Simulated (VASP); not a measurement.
Calculation: PBE GGA, VASP's PBE PAW potentials (set 64) (plane waves; VASP).

VASP input:

INCAR:
```
LREAL=Auto
SYSTEM=PSi63
LWAVE=.TRUE.
SIGMA=0.05
EDIFF=1E-6   # SCF stop (eV)
ALGO=Fast   # Davidson, then RMM-DIIS
LCHARG=.FALSE.
NELM=100   # most electronic steps
NELMIN=4
ISMEAR=0   # Gaussian
ISYM=0
ISPIN=2   # spin-polarised
PREC=Normal
MAGMOM=64*0.0156
ENCUT=400   # plane-wave cut-off (eV)
LASPH=.TRUE.
GGA=PE   # PBE
LHYPERFINE=.TRUE.
NUPDOWN=1
NELECT=259.0
LORBIT=11
```

POSCAR:
```
PSi63
21.8741490
  0.5000000091   0.0000000000   0.0000000000
  0.0000000000   0.5000000091   0.0000000000
  0.0000000000   0.0000000000   0.5000000091
Si P
63 1
direct
  0.4997583220   0.9995771500   0.9992708661
  0.6254571640   0.1262277973   0.1264057991
  0.7499810768   0.2503222831   0.0002464811
  0.8734295317   0.3745190980   0.1264265107
  0.7498298866   0.0001528750   0.2505573289
  0.8731334180   0.1263358837   0.3744644034
  0.9997079334   0.9997556913   0.9995929262
  0.1255586624   0.1256117891   0.1255664470
  0.2504604273   0.2503121519   0.9986120690
  0.3742581006   0.3741541356   0.1253655348
  0.4996949504   0.4997605126   0.9993302647
  0.6255790465   0.6254627165   0.1257870774
  0.7499513904   0.7498078906   0.9991225935
  0.8742995663   0.8743324413   0.1256170108
  0.2503181054   0.9986442226   0.2503907148
  0.3741704716   0.1251565275   0.3741482610
  0.4988855549   0.2505153524   0.2509430243
  0.6265592046   0.3729106626   0.3731467204
  0.7494384332   0.4999683722   0.2512378407
  0.8741241355   0.6254788718   0.3742790248
  0.4996887816   0.9994582271   0.4995356395
  0.6257230332   0.1253133260   0.6256853933
  0.7495627199   0.2507264963   0.5001358779
  0.8743731366   0.3742177717   0.6256479684
  0.7501370321   0.9988490704   0.7501626350
  0.8743759907   0.1256312504   0.8743438714
  0.9995429815   0.4997946549   0.9992502509
  0.1263845175   0.6254353691   0.1261846363
  0.2505139632   0.7497460082   0.9999357536
  0.3746079592   0.8731892719   0.1262336800
  0.9987345842   0.2502551038   0.2506154167
  0.1254079741   0.3741077888   0.3742865141
  0.2506435069   0.4988809296   0.2507796863
  0.3726324789   0.6267905959   0.3727789250
  0.5000572562   0.7493284854   0.2510826347
  0.6255917117   0.8740204553   0.3743392670
  0.9994681362   0.9997726497   0.4996386233
  0.1266261029   0.1262864150   0.6254393978
  0.2509873489   0.2506396450   0.4987857674
  0.3734242552   0.3729555008   0.6265211357
  0.6267636123   0.6264459401   0.6265155717
  0.7496587061   0.7493819136   0.4990399308
  0.8736203065   0.8732046920   0.6254089440
  0.2505661571   0.0001035414   0.7499774104
  0.3744824040   0.1262964268   0.8732401149
  0.5002921571   0.2505885002   0.7497667695
  0.6256909167   0.3742428952   0.8743126026
  0.7496335164   0.4991557057   0.7497002084
  0.8733009092   0.6254685419   0.8733562251
  0.0001495432   0.7497229453   0.2504415014
  0.1261341065   0.8733231675   0.3745086924
  0.9995502338   0.4997296933   0.4995375573
  0.1258441836   0.6254154326   0.6256343271
  0.2507310673   0.7495514184   0.4999686979
  0.3743910348   0.8739892981   0.6255642978
  0.0004294437   0.2502561668   0.7500240378
  0.1264923573   0.3745505806   0.8732309090
  0.2513095707   0.4999214655   0.7494703100
  0.3743926352   0.6254619050   0.8740442588
  0.4993069501   0.7491399260   0.7495228309
  0.6253904101   0.8731146636   0.8733583738
  0.9992962760   0.7497239509   0.7501267472
  0.1256717103   0.8743203283   0.8743428707
  0.4990789398   0.4995074605   0.4986278371
```

### KPOINTS
```
Automatic mesh
0
Gamma
1 1 1
0 0 0
```

POTCAR, in this order: Si P (PBE.64 set). Program: vasp_gam. Read from the step before: WAVECAR.

**Question.** What will the output report for the largest plane-wave count and the FFT grid (NGX, NGY, NGZ)?

**Answer.** 
| Item | Result |
|---|---|
| largest plane-wave count | 11924 |
| FFT grid (NGX, NGY, NGZ) | 54 × 54 × 54 |

The cell is a supercell with a defect, built from Si (diamond): P_Si, charge -2.
